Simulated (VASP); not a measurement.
Write the native input for VASP 6.6.1 that does the following.

```yaml
Task: single point
Functional: PBE
Potentials_or_basis: VASP PAW PBE potentials, release 64 (Sn_d, F)
Cutoff: 520 eV
k_mesh: 4 × 4 × 4
Occupations: methfessel-paxton, width 0.15 eV
Spin: no spin polarisation
Dipole_correction: no
Further_INCAR_settings: ALGO = Fast; EDIFF = 1e-06; NBANDS = 26
```

The structure of SnF3 (a cell with a defect) lies in POSCAR:

```
SnF3
1.0
   -0.0538940000      3.9732490000      0.0091580000
    3.8347470000     -0.0538940000     -0.0366160000
    1.9262740000      1.9507120000     -3.9614890000
Sn F
1 3
Direct
    0.9779442253      0.9944516258      0.0036469046
    0.7555239970      0.7481021319      0.5014913789
    0.4787739148      0.0364769044      0.9633589726
    0.0477821508      0.5038175020      0.9801064214
```

The cell was built by a generator and needn't be a form met in nature.

The input as run:

INCAR

```
  ALGO = Fast
  EDIFF = 1E-6
  ENCUT = 520
  GGA = PE
  ISIF = 2
  ISMEAR = 1
  LASPH = T
  LCHARG = F
  LREAL = F
  LWAVE = F
  NBANDS = 26
  NELM = 80
  PREC = Accurate
  SIGMA = 0.15
```

KPOINTS

```
k-points
0
Gamma
  4 4 4
```

Potentials or basis: VASP PAW PBE potentials, release 64 (Sn_d, F).

The run is started by

```bash
$ cat potpaw_PBE.64/Sn_d/POTCAR potpaw_PBE.64/F/POTCAR > POTCAR
$ mpirun -np 1 vasp_std > vasp.out
```

It gave:

| Quantity | Value |
| --- | --- |
| Pressure | 25.2 GPa |
| Largest force | 2.437 eV/Å |
| Band gap on the k mesh | none (metal or under the smearing width) |

Caveat: the k mesh is coarse (spacing up to 0.46 Å⁻¹), so the values aren't converged; so large a pressure means that the cell lies far from this level's equilibrium, or that cutoff or potentials fall short; an odd number of electrons without spin polarisation forces a metal; a magnetic or distorted state may lie lower.

It took 36 s on 1 thread of Intel(R) Xeon(R) 6975P-C (Granite Rapids), with other jobs on the host, peak memory 0.2 GiB.
